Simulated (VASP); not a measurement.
Data:

```xyz
8
Lattice="6.4873 0.0000 0.0000 0.0000 6.4873 0.0000 0.0000 0.0000 6.4505" Properties=species:S:1:pos:R:3 pbc="T T T"
Mg     0.0000     0.0000     0.0000
Mg     3.2436     3.2436     0.0000
Te     1.6218     1.6218     1.5803
Te     4.8655     4.8655     1.5803
Te     4.8655     1.6218     4.8702
Te     1.6218     4.8655     4.8702
Hg     3.2436     0.0000     3.2253
Hg     0.0000     3.2436     3.2253
```

Calculation: PBEsol GGA, VASP's PBE PAW potentials (set 64) (plane waves; VASP). Numerical set-up: 400 eV cut-off, 4×4×4 Γ-centred mesh, tetrahedra with Blöchl corrections, potentials Mg Te Hg.

Unless said otherwise, spin-orbit coupling is left out, though it shifts the bands of the heavy elements here.

Tabulate the total density of states (states/eV per cell) against energy (eV; zero at the valence-band maximum or, without a gap, the Fermi level).

```
E (eV) | DOS (states/eV)
    -9.90 |  0.00
    -9.50 |  0.00
    -9.19 |  0.00
    -8.79 |  0.00
    -8.48 |  0.00
    -8.08 |  0.00
    -7.77 |  0.00
    -7.37 |  0.00
    -7.06 |  0.00
    -6.66 |  0.00
    -6.36 | ############################## 36.2
    -5.95 |  0.00
    -5.65 |  0.00
    -5.24 |  0.00
    -4.84 | ## 2.04
    -4.53 | ##### 6.19
    -4.13 | ## 1.99
    -3.82 |  0.41
    -3.42 | ## 2.70
    -3.11 | ### 3.92
    -2.71 | ## 2.44
    -2.40 | ## 1.89
    -2.00 | ######### 11.2
    -1.70 | ##### 5.65
    -1.29 | ########### 13.1
    -0.99 | #### 4.82
    -0.58 | ######## 9.72
    -0.18 | # 1.22
     0.13 |  0.00
     0.53 |  0.00
     0.84 |  0.01
     1.24 |  0.13
     1.55 |  0.45
     1.95 | ### 4.01
     2.26 | ##### 5.50
     2.66 | # 0.84
     2.97 | # 1.10
     3.37 | ##### 5.78
     3.67 | ###### 6.96
     4.08 | # 1.64
```
The rows are widely spaced points of the curve, so they don't give the full weight of narrow peaks such as Hg 5d near -6.4 eV. On this coarse k-mesh the finer ups and downs are rough too.

Within 2 eV below the valence-band maximum the largest weight inside VASP's projection spheres is Te p.

The structure was generated: Hg2Mg2Te4 was put into an ordered model structure (P-4m2), which need not be its known phase. It was relaxed first.
